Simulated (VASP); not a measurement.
OSZICAR of a VASP run on Al6In2As8 (ordered alloy cell):

### OSZICAR
```
       N       E                     dE             d eps       ncg     rms          rms(c)
DAV:   1     0.473509938711E+03    0.47351E+03   -0.28456E+04  1836   0.119E+03
DAV:   2    -0.843584759032E+01   -0.48195E+03   -0.46357E+03  2047   0.280E+02
DAV:   3    -0.708425593373E+02   -0.62407E+02   -0.61544E+02  2349   0.115E+02
DAV:   4    -0.732560518057E+02   -0.24135E+01   -0.24033E+01  2224   0.255E+01
DAV:   5    -0.733746065864E+02   -0.11855E+00   -0.11847E+00  2890   0.566E+00    0.101E+01
DAV:   6    -0.716737423708E+02    0.17009E+01   -0.34518E+00  2626   0.131E+01    0.592E+00
DAV:   7    -0.714793722015E+02    0.19437E+00   -0.18481E+00  2778   0.475E+00    0.189E+00
DAV:   8    -0.714738326754E+02    0.55395E-02   -0.13982E-01  2612   0.244E+00    0.113E+00
DAV:   9    -0.714797894312E+02   -0.59568E-02   -0.17229E-02  2784   0.956E-01    0.242E-01
DAV:  10    -0.714801504405E+02   -0.36101E-03   -0.34911E-03  2683   0.433E-01    0.147E-01
DAV:  11    -0.714806090259E+02   -0.45859E-03   -0.10260E-03  2234   0.138E-01    0.860E-02
DAV:  12    -0.714806145738E+02   -0.55479E-05   -0.55229E-05  2226   0.361E-02    0.358E-02
DAV:  13    -0.714806202994E+02   -0.57256E-05   -0.11495E-05  2032   0.144E-02    0.134E-02
DAV:  14    -0.714806225339E+02   -0.22346E-05   -0.53352E-06  1892   0.108E-02    0.550E-03
DAV:  15    -0.714806232125E+02   -0.67855E-06   -0.64452E-07  1381   0.442E-03
   1 F= -.71480623E+02 E0= -.71480623E+02  d E =-.263193E-11
```

Q: Which electronic solver shows in the log?

A: It is blocked Davidson (ALGO = Normal, or the opening steps of other solvers). The INCAR had ALGO = Normal.

Q: Can the final energy be trusted as converged?

A: The calculation finished and met its thresholds. It stopped with EDIFF = 1E-6, NELM = 100 (PBE GGA, plane waves, VASP's PBE PAW potentials (set 64)).
